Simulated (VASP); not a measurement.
Method: RPBE GGA, VASP's PBE PAW potentials (set 64) (plane waves; VASP).

A VASP calculation is set up with these files.

**KPOINTS**
```
Automatic mesh
0
Gamma
1 1 1
0 0 0
```

### INCAR
```
! general
SYSTEM   =  Cr atom
PREC     =  Normal
ENCUT    =  520   ! plane-wave cut-off (eV)
LREAL    =  .FALSE.   ! projection in real space or not
LASPH    =  .TRUE.   ! aspherical one-centre terms
ISYM     =  0

! electronic loop
EDIFF    =  1E-6   ! SCF stop (eV)
NELM     =  200
ALGO     =  All   ! all-band CG
LMAXMIX  =  4

! smearing
ISMEAR   =  0
SIGMA    =  0.01

! functional
GGA      =  RP   ! RPBE

! spin
ISPIN    =  2
MAGMOM   =  6
NUPDOWN  =  6

! output
LWAVE    =  .FALSE.
LCHARG   =  .FALSE.
LORBIT   =  10
```

File POSCAR:
```
Cr atom
12.0
  1.0000000000   0.0000000000   0.0000000000
  0.0000000000   1.0416666667   0.0000000000
  0.0000000000   0.0000000000   1.0833333333
Cr
1
Cartesian
  0.0000000000   0.0000000000   0.0000000000
```

POTCAR, in this order: Cr_pv (PBE.64 set). Program: vasp_gam. Read from the step before: WAVECAR.

The resulting files:

### OSZICAR
```
       N       E                     dE             d eps       ncg     rms           ort
SDA:   1    -0.549511721822E+01   -0.54951E+01    0.00000E+00    13   0.481E-02   0.000E+00
CGA:   2    -0.549629445142E+01   -0.11772E-02   -0.11787E-02    13   0.213E-02  -0.323E-04
CGA:   3    -0.549655583933E+01   -0.26139E-03   -0.26331E-03    13   0.451E-03   0.315E-04
CGA:   4    -0.549662408454E+01   -0.68245E-04   -0.68623E-04    13   0.147E-03   0.858E-05
CGA:   5    -0.549665572116E+01   -0.31637E-04   -0.31538E-04    13   0.625E-04   0.522E-05
CGA:   6    -0.549666699067E+01   -0.11270E-04   -0.11377E-04    13   0.176E-04   0.598E-05
CGA:   7    -0.549667082974E+01   -0.38391E-05   -0.38216E-05    13   0.694E-05   0.258E-05
CGA:   8    -0.549667293531E+01   -0.21056E-05   -0.20751E-05    13   0.317E-05   0.450E-06
SDA:   9    -0.549667388190E+01   -0.94659E-06   -0.10721E-05    13   0.214E-05  -0.106E-05
   1 F= -.54966739E+01 E0= -.54966739E+01  d E =-.212667E-38  mag=     6.0000
```

**OUTCAR**
```
------------------------ aborting loop because EDIFF is reached ----------------------------------------
  FORCE on cell =-STRESS in cart. coord.  units (eV):
  Direction    XX          YY          ZZ          XY          YZ          ZX
  --------------------------------------------------------------------------------------
  Total       -0.0140256     -0.0126917     -0.0118110     -0.0000000      0.0000000      0.0000001
  in kB       -0.0115238     -0.0104279     -0.0097043     -0.0000000      0.0000000      0.0000001
  external PRESSURE =      -0.0105520 kB  Pullay stress =       0.0000000 kB
  volume of cell :     1950.00
      direct lattice vectors                 reciprocal lattice vectors
    12.000000000  0.000000000  0.000000000     0.083333333  0.000000000  0.000000000
     0.000000000 12.500000000  0.000000000     0.000000000  0.080000000  0.000000000
     0.000000000  0.000000000 13.000000000     0.000000000  0.000000000  0.076923077
 POSITION                                       TOTAL-FORCE (eV/Angst)
 -----------------------------------------------------------------------------------
      0.00000      0.00000      0.00000        -0.000001      0.000000     -0.000001
 -----------------------------------------------------------------------------------
    total drift:                               -0.000001      0.000000     -0.000001
  FREE ENERGIE OF THE ION-ELECTRON SYSTEM (eV)
  ---------------------------------------------------
  free  energy   TOTEN  =        -5.4966738819 eV

  energy  without entropy=       -5.4966738819  energy(sigma->0) =       -5.49667388

 total charge

# of ion       s       p       d       tot
------------------------------------------
    1        0.252   5.973   4.341  10.566

 magnetization (x)

# of ion       s       p       d       tot
------------------------------------------
    1        0.252   0.005   4.341   4.598
```
(Selected blocks of OUTCAR.)

The atom is in its septet ground state (3d⁵4s¹), with the total moment held at 6 μB.

The cell is a free atom in a box.
